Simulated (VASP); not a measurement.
Calculation: PBE GGA, VASP's PBE PAW potentials (set 64) (plane waves; VASP).

Input for VASP

### KPOINTS
```
Automatic mesh
0
Gamma
7 5 1
0 0 0
```

INCAR:
```
! general
SYSTEM = MgO(110) slab
PREC   = Normal
ENCUT  = 450   ! plane-wave cut-off (eV)
LREAL  = F   ! projection in real space or not
LASPH  = T   ! aspherical one-centre terms

! electronic loop
EDIFF  = 1E-5   ! SCF stop (eV)
NELM   = 100   ! most electronic steps
NELMIN = 4
ALGO   = Normal

! smearing
ISMEAR = 0
SIGMA  = 0.05

! functional
GGA    = PE

! ions
IBRION = 2   ! conjugate gradients
NSW    = 50
ISIF   = 2   ! forces and stress, cell fixed
EDIFFG = -0.03

! output
LWAVE  = T
LCHARG = F

! other
LDIPOL = T
IDIPOL = 3
DIPOL  = 0.5 0.5 0.5
```

File POSCAR:
```
MgO(110) slab
1
    3.0030462020     0.0000000000     0.0000000000
    0.0000000000     4.2469480236    -0.0000000000
   -0.0000000000    -0.0000000000    27.1438265800
Mg O
8 8
Direct
  0.0000000000   0.0000000000   0.3063890000
  0.5000000000   0.5000000000   0.3617070000
  0.0000000000   0.0000000000   0.4170240000
  0.5000000000   0.5000000000   0.4723410000
  0.0000000000   0.0000000000   0.5276590000
  0.5000000000   0.5000000000   0.5829760000
  0.0000000000   0.0000000000   0.6382930000
  0.5000000000   0.5000000000   0.6936110000
  0.5000000000   0.0000000000   0.3617070000
  0.0000000000   0.5000000000   0.3063890000
  0.5000000000   0.0000000000   0.4723410000
  0.0000000000   0.5000000000   0.4170240000
  0.5000000000   0.0000000000   0.5829760000
  0.0000000000   0.5000000000   0.5276590000
  0.5000000000   0.0000000000   0.6936110000
  0.0000000000   0.5000000000   0.6382930000
```

POTCAR, in this order: Mg O (PBE.64 set). Program: vasp_std.

What VASP printed:

OUTCAR:
```
 ion  position               nearest neighbor table
   1  0.000  0.000  0.306-  10 2.12  10 2.12   9 2.12   9 2.12   2 3.00   2 3.00   2 3.00   2 3.00
                             3 3.00
   2  0.500  0.500  0.362-  12 2.12  12 2.12   9 2.12   9 2.12  10 2.12  10 2.12   4 3.00   3 3.00
                             3 3.00   3 3.00   3 3.00   1 3.00   1 3.00   1 3.00   1 3.00
   3  0.000  0.000  0.417-   9 2.12   9 2.12  11 2.12  11 2.12  12 2.12  12 2.12   2 3.00   2 3.00
                             2 3.00   2 3.00   4 3.00   4 3.00   4 3.00   4 3.00   1 3.00   5 3.00
   4  0.500  0.500  0.472-  12 2.12  12 2.12  11 2.12  11 2.12  14 2.12  14 2.12   2 3.00   3 3.00
                             3 3.00   3 3.00   3 3.00   5 3.00   5 3.00   5 3.00   5 3.00   6 3.00
   5  0.000  0.000  0.528-  13 2.12  13 2.12  14 2.12  14 2.12  11 2.12  11 2.12   7 3.00   6 3.00
                             6 3.00   6 3.00   6 3.00   4 3.00   4 3.00   4 3.00   4 3.00   3 3.00
   6  0.500  0.500  0.583-  16 2.12  16 2.12  14 2.12  14 2.12  13 2.12  13 2.12   7 3.00   7 3.00
                             7 3.00   7 3.00   5 3.00   5 3.00   5 3.00   5 3.00   8 3.00   4 3.00
   7  0.000  0.000  0.638-  13 2.12  13 2.12  16 2.12  16 2.12  15 2.12  15 2.12   5 3.00   6 3.00
                             6 3.00   6 3.00   6 3.00   8 3.00   8 3.00   8 3.00   8 3.00
   8  0.500  0.500  0.694-  15 2.12  15 2.12  16 2.12  16 2.12   7 3.00   7 3.00   7 3.00   7 3.00
                             6 3.00
   9  0.500  0.000  0.362-   3 2.12   3 2.12   2 2.12   2 2.12   1 2.12   1 2.12
  10  0.000  0.500  0.306-   1 2.12   1 2.12   2 2.12   2 2.12
  11  0.500  0.000  0.472-   3 2.12   3 2.12   4 2.12   4 2.12   5 2.12   5 2.12
  12  0.000  0.500  0.417-   2 2.12   2 2.12   4 2.12   4 2.12   3 2.12   3 2.12
  13  0.500  0.000  0.583-   7 2.12   7 2.12   5 2.12   5 2.12   6 2.12   6 2.12
  14  0.000  0.500  0.528-   6 2.12   6 2.12   5 2.12   5 2.12   4 2.12   4 2.12
  15  0.500  0.000  0.694-   8 2.12   8 2.12   7 2.12   7 2.12
  16  0.000  0.500  0.638-   6 2.12   6 2.12   7 2.12   7 2.12   8 2.12   8 2.12
...
```

OSZICAR:
```
...
DAV:  14    -0.916162273278E+02   -0.13060E-02   -0.68763E-04  1079   0.110E-01    0.304E-02
DAV:  15    -0.916166475333E+02   -0.42021E-03   -0.27277E-04  1074   0.832E-02    0.235E-02
DAV:  16    -0.916170736399E+02   -0.42611E-03   -0.13060E-04  1027   0.600E-02    0.124E-02
DAV:  17    -0.916171800849E+02   -0.10645E-03   -0.33444E-05   904   0.348E-02    0.847E-03
DAV:  18    -0.916172476602E+02   -0.67575E-04   -0.48157E-05   936   0.385E-02    0.114E-02
DAV:  19    -0.916172953741E+02   -0.47714E-04   -0.23053E-05   864   0.327E-02    0.667E-03
DAV:  20    -0.916173374519E+02   -0.42078E-04   -0.69703E-06   695   0.164E-02    0.314E-03
DAV:  21    -0.916174004941E+02   -0.63042E-04   -0.93940E-06   698   0.160E-02    0.427E-03
DAV:  22    -0.916174397446E+02   -0.39250E-04   -0.33083E-06   674   0.127E-02    0.187E-03
DAV:  23    -0.916174510595E+02   -0.11315E-04   -0.19288E-06   652   0.694E-03    0.107E-03
DAV:  24    -0.916174554764E+02   -0.44169E-05   -0.62633E-07   638   0.536E-03
   1 F= -.91617455E+02 E0= -.91617455E+02  d E =-.916175E+02
       N       E                     dE             d eps       ncg     rms          rms(c)
DAV:   1    -0.917889166638E+02   -0.17147E+00   -0.11332E+01  1024   0.184E+01    0.599E-01
DAV:   2    -0.918152732895E+02   -0.26357E-01   -0.32800E-01  1124   0.283E+00    0.402E-01
DAV:   3    -0.918121978434E+02    0.30754E-02   -0.64869E-03  1136   0.544E-01    0.272E-01
DAV:   4    -0.918106844038E+02    0.15134E-02   -0.13225E-02  1056   0.664E-01    0.123E-01
DAV:   5    -0.918105512298E+02    0.13317E-03   -0.16931E-03  1216   0.246E-01    0.880E-02
DAV:   6    -0.918105508989E+02    0.33089E-06   -0.25260E-03  1166   0.309E-01    0.575E-02
DAV:   7    -0.918105286073E+02    0.22292E-04   -0.32904E-04  1183   0.100E-01    0.344E-02
DAV:   8    -0.918105464161E+02   -0.17809E-04   -0.17275E-04  1079   0.658E-02    0.128E-02
DAV:   9    -0.918105889366E+02   -0.42520E-04   -0.40229E-05  1035   0.325E-02    0.162E-02
DAV:  10    -0.918106053811E+02   -0.16445E-04   -0.72532E-06   700   0.204E-02    0.106E-02
DAV:  11    -0.918106490937E+02   -0.43713E-04   -0.55876E-05   934   0.407E-02    0.988E-03
DAV:  12    -0.918106730635E+02   -0.23970E-04   -0.10485E-05   689   0.221E-02    0.543E-03
DAV:  13    -0.918106827886E+02   -0.97251E-05   -0.41538E-06   665   0.925E-03
   2 F= -.91810683E+02 E0= -.91810683E+02  d E =-.193227E+00
       N       E                     dE             d eps       ncg     rms          rms(c)
DAV:   1    -0.918497611908E+02   -0.39088E-01   -0.91497E+00  1008   0.165E+01    0.543E-01
DAV:   2    -0.918724305329E+02   -0.22669E-01   -0.27624E-01  1138   0.251E+00    0.377E-01
DAV:   3    -0.918697891334E+02    0.26414E-02   -0.48040E-03  1135   0.468E-01    0.251E-01
DAV:   4    -0.918684481953E+02    0.13409E-02   -0.10299E-02  1044   0.579E-01    0.105E-01
DAV:   5    -0.918683651706E+02    0.83025E-04   -0.13623E-03  1215   0.214E-01    0.701E-02
DAV:   6    -0.918684343276E+02   -0.69157E-04   -0.22802E-03  1157   0.290E-01    0.668E-02
DAV:   7    -0.918683704407E+02    0.63887E-04   -0.36312E-04  1175   0.108E-01    0.368E-02
DAV:   8    -0.918683860259E+02   -0.15585E-04   -0.25883E-04  1059   0.806E-02    0.153E-02
DAV:   9    -0.918684236555E+02   -0.37630E-04   -0.45712E-05  1010   0.353E-02    0.187E-02
DAV:  10    -0.918684325662E+02   -0.89107E-05   -0.64435E-06   693   0.184E-02
   3 F= -.91868433E+02 E0= -.91868433E+02  d E =-.250977E+00
       N       E                     dE             d eps       ncg     rms          rms(c)
DAV:   1    -0.918767578390E+02   -0.83342E-02   -0.42673E+00  1048   0.116E+01    0.238E-01
DAV:   2    -0.918818483009E+02   -0.50905E-02   -0.72391E-02  1102   0.147E+00    0.152E-01
DAV:   3    -0.918809499334E+02    0.89837E-03   -0.15570E-03  1136   0.272E-01    0.110E-01
DAV:   4    -0.918802660736E+02    0.68386E-03   -0.11049E-03  1142   0.212E-01    0.501E-02
DAV:   5    -0.918801002014E+02    0.16587E-03   -0.73966E-04  1102   0.200E-01    0.206E-02
DAV:   6    -0.918801191620E+02   -0.18961E-04   -0.47946E-04  1078   0.139E-01    0.271E-02
DAV:   7    -0.918801053251E+02    0.13837E-04   -0.59013E-05  1102   0.413E-02    0.178E-02
DAV:   8    -0.918800992797E+02    0.60454E-05   -0.28753E-05   942   0.252E-02
   4 F= -.91880099E+02 E0= -.91880099E+02  d E =-.116667E-01
       N       E                     dE             d eps       ncg     rms          rms(c)
DAV:   1    -0.918801070661E+02   -0.17410E-05   -0.38446E-03  1111   0.346E-01    0.828E-03
DAV:   2    -0.918801120769E+02   -0.50109E-05   -0.66013E-05  1150   0.452E-02    0.421E-03
DAV:   3    -0.918801116217E+02    0.45521E-06   -0.19163E-06   700   0.100E-02    0.301E-03
DAV:   4    -0.918801116818E+02   -0.60110E-07   -0.97131E-07   656   0.693E-03
   5 F= -.91880112E+02 E0= -.91880112E+02  d E =-.116791E-01
       N       E                     dE             d eps       ncg     rms          rms(c)
DAV:   1    -0.918823130030E+02   -0.22014E-02   -0.55278E-01  1064   0.420E+00    0.977E-02
DAV:   2    -0.918833518094E+02   -0.10388E-02   -0.12085E-02  1049   0.561E-01    0.711E-02
DAV:   3    -0.918832539062E+02    0.97903E-04   -0.17678E-04  1118   0.953E-02    0.486E-02
DAV:   4    -0.918831891418E+02    0.64764E-04   -0.41304E-04  1078   0.130E-01    0.215E-02
DAV:   5    -0.918831869268E+02    0.22149E-05   -0.75101E-05  1136   0.518E-02
   6 F= -.91883187E+02 E0= -.91883187E+02  d E =-.307524E-02
       N       E                     dE             d eps       ncg     rms          rms(c)
DAV:   1    -0.918833204840E+02   -0.13134E-03   -0.22938E-01  1056   0.271E+00    0.622E-02
DAV:   2    -0.918837738901E+02   -0.45341E-03   -0.52414E-03  1059   0.370E-01    0.522E-02
DAV:   3    -0.918837253508E+02    0.48539E-04   -0.84640E-05  1176   0.657E-02    0.353E-02
DAV:   4    -0.918836923913E+02    0.32959E-04   -0.18697E-04  1128   0.855E-02    0.140E-02
DAV:   5    -0.918836910470E+02    0.13444E-05   -0.31455E-05  1086   0.359E-02
   7 F= -.91883691E+02 E0= -.91883691E+02  d E =-.357937E-02
       N       E                     dE             d eps       ncg     rms          rms(c)
DAV:   1    -0.918841548504E+02   -0.46246E-03   -0.75535E-02  1080   0.156E+00    0.381E-02
DAV:   2    -0.918842038444E+02   -0.48994E-04   -0.15130E-03  1035   0.223E-01    0.271E-02
DAV:   3    -0.918841669386E+02    0.36906E-04   -0.10695E-04  1110   0.725E-02    0.183E-02
DAV:   4    -0.918841372795E+02    0.29659E-04   -0.19147E-05   730   0.405E-02    0.106E-02
DAV:   5    -0.918841114840E+02    0.25796E-04   -0.50846E-05   998   0.699E-02    0.681E-03
DAV:   6    -0.918841126563E+02   -0.11723E-05   -0.44988E-05  1007   0.421E-02
   8 F= -.91884113E+02 E0= -.91884113E+02  d E =-.421609E-03
       N       E                     dE             d eps       ncg     rms          rms(c)
DAV:   1    -0.918841141753E+02   -0.26913E-05   -0.12846E-04   997   0.645E-02    0.324E-03
DAV:   2    -0.918841157440E+02   -0.15687E-05   -0.41022E-06   668   0.126E-02    0.166E-03
DAV:   3    -0.918841170518E+02   -0.13078E-05   -0.59443E-07   664   0.444E-03    0.114E-03
DAV:   4    -0.918841191800E+02   -0.21282E-05   -0.24212E-07   644   0.272E-03
   9 F= -.91884119E+02 E0= -.91884119E+02  d E =-.428133E-03
       N       E                     dE             d eps       ncg     rms          rms(c)
DAV:   1    -0.918842589160E+02   -0.14186E-03   -0.13483E-01  1064   0.206E+00    0.480E-02
DAV:   2    -0.918845077609E+02   -0.24884E-03   -0.27480E-03  1087   0.264E-01    0.280E-02
DAV:   3    -0.918844877328E+02    0.20028E-04   -0.22361E-05   879   0.377E-02    0.189E-02
DAV:   4    -0.918844754165E+02    0.12316E-04   -0.80566E-05  1012   0.702E-02    0.628E-03
DAV:   5    -0.918844772479E+02   -0.18314E-05   -0.22395E-05   850   0.254E-02
  10 F= -.91884477E+02 E0= -.91884477E+02  d E =-.358068E-03
```

File OUTCAR:
```
------------------------ aborting loop because EDIFF is reached ----------------------------------------
  FORCE on cell =-STRESS in cart. coord.  units (eV):
  Direction    XX          YY          ZZ          XY          YZ          ZX
  --------------------------------------------------------------------------------------
  Total        5.9265262    -11.2838606     -1.7982840      0.0000000      0.0000000      0.0000000
  in kB       27.4284178    -52.2225729     -8.3225964      0.0000000      0.0000000      0.0000000
  external PRESSURE =     -11.0389172 kB  Pullay stress =       0.0000000 kB
  volume of cell :      346.19
      direct lattice vectors                 reciprocal lattice vectors
     3.003046202  0.000000000  0.000000000     0.332995210  0.000000000  0.000000000
     0.000000000  4.246948024  0.000000000     0.000000000  0.235463207  0.000000000
     0.000000000  0.000000000 27.143826580     0.000000000  0.000000000  0.036840789
 POSITION                                       TOTAL-FORCE (eV/Angst)
 -----------------------------------------------------------------------------------
      0.00000      0.00000      8.43845         0.000000      0.000000      0.006356
      1.50152      2.12347      9.72418         0.000000      0.000000      0.003516
      0.00000      0.00000     11.34129         0.000000      0.000000      0.002697
      1.50152      2.12347     12.80037         0.000000      0.000000      0.008411
      0.00000      0.00000     14.34346         0.000000      0.000000     -0.008411
      1.50152      2.12347     15.80253         0.000000      0.000000     -0.002697
      0.00000      0.00000     17.41965         0.000000      0.000000     -0.003516
      1.50152      2.12347     18.70538         0.000000      0.000000     -0.006356
      1.50152      0.00000      9.78607         0.000000      0.000000      0.017174
      0.00000      2.12347      8.34517         0.000000      0.000000      0.024184
      1.50152      0.00000     12.81582         0.000000      0.000000      0.001391
      0.00000      2.12347     11.31684         0.000000      0.000000      0.027295
      1.50152      0.00000     15.82698         0.000000      0.000000     -0.027295
      0.00000      2.12347     14.32801         0.000000      0.000000     -0.001391
      1.50152      0.00000     18.79866         0.000000      0.000000     -0.024184
      0.00000      2.12347     17.35775         0.000000      0.000000     -0.017174
 -----------------------------------------------------------------------------------
    total drift:                                0.000000      0.000000      0.000000
  FREE ENERGIE OF THE ION-ELECTRON SYSTEM (eV)
  ---------------------------------------------------
  free  energy   TOTEN  =       -91.8844772479 eV

  energy  without entropy=      -91.8844772479  energy(sigma->0) =      -91.88447725

 reached required accuracy - stopping structural energy minimisation
```
(Selected blocks of OUTCAR.)

**CONTCAR**
```
MgO(110) slab
   1.00000000000000
     3.0030462020000002    0.0000000000000000    0.0000000000000000
     0.0000000000000000    4.2469480235999999    0.0000000000000000
     0.0000000000000000    0.0000000000000000   27.1438265799999989
  Mg              O
     8     8
Direct
     0.0000000000000000    0.0000000000000000    0.3108791741036622
     0.5000000000000000    0.5000000000000000    0.3582464613515838
     0.0000000000000000    0.0000000000000000    0.4178222038587026
     0.5000000000000000    0.5000000000000000    0.4715756116687286
     0.0000000000000000    0.0000000000000000    0.5284243883312711
     0.5000000000000000    0.5000000000000000    0.5821777961412976
     0.0000000000000000    0.0000000000000000    0.6417535386484162
     0.5000000000000000    0.5000000000000000    0.6891208258963379
     0.5000000000000000    0.0000000000000000    0.3605267281601612
     0.0000000000000000    0.5000000000000000    0.3074426363739675
     0.5000000000000000    0.0000000000000000    0.4721449231226805
     0.0000000000000000    0.5000000000000000    0.4169214637349140
     0.5000000000000000    0.0000000000000000    0.5830785362650861
     0.0000000000000000    0.5000000000000000    0.5278550768773196
     0.5000000000000000    0.0000000000000000    0.6925573636260325
     0.0000000000000000    0.5000000000000000    0.6394732718398389
```

At this cut-off the stress carries a Pulay error, which pulls relaxed volumes low.

The cell is a thin slab with vacuum, built from MgO (rock salt): (110) face.
